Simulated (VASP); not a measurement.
VASP runs on Al$_{2}$Au (space group Fm-3m) share one base input (PBE GGA, plane waves, VASP's PBE PAW potentials (set 64)) and change the settings named in each case.

**INCAR**
```
ALGO = Normal
EDIFF = 1E-6
ENCUT = 300
GGA = PE
ISIF = 2
ISMEAR = -1
LASPH = T
LCHARG = F
LMAXMIX = 6
LREAL = F
LWAVE = F
NELM = 100
PREC = Accurate
SIGMA = 0.1
SYSTEM = Al2Au
```

POSCAR:
```
Al2Au
1
    0.0000000000     3.0431670000     3.0431670000
    3.0431670000     0.0000000000     3.0431670000
    3.0431670000     3.0431670000     0.0000000000
Al Au
2 1
Direct
  0.2500000000   0.2500000000   0.2500000000
  0.7500000000   0.7500000000   0.7500000000
  0.0000000000   0.0000000000   0.0000000000
```

KPOINTS:
```
kpoints
0
Gamma
9 9 9
```

POTCAR, in this order: Al Au (PBE.64 set). Program: vasp_std.

```json
[
 {"change": "base run", "E (eV/atom)": "-4.0078", "P (GPa)": "-1.68", "−TS (eV)": "-0.0339"},
 {"change": "GGA = PS", "E (eV/atom)": "-4.4829", "P (GPa)": "-4.64", "−TS (eV)": "-0.0337"},
 {"change": "GGA_COMPAT = .FALSE., LNONCOLLINEAR = .TRUE., LSORBIT = .TRUE., MAGMOM = 0.0 0.0 0.0 0.0 0.0 0.0 0.0 0.0 0.0, program vasp_ncl", "E (eV/atom)": "-4.1304", "P (GPa)": "-2.22", "−TS (eV)": "-0.0322"},
 {"change": "KPOINTS 4×4×4 Γ-centred mesh", "E (eV/atom)": "-4.0075", "P (GPa)": "-2.51", "−TS (eV)": "-0.0409"}
]
```
 Energies of different potentials or functionals have different zeros.

The structure comes from a computed database's Al2Au entry; how it stands against other phases isn't given here. The cell was not relaxed at this level. The pressures include the Pulay stress of the 300 eV cutoff, which isn't corrected for, so they don't show by themselves how far the cell is from its equilibrium volume. The electron count is odd and the run is not spin-polarised, which forces a metal.
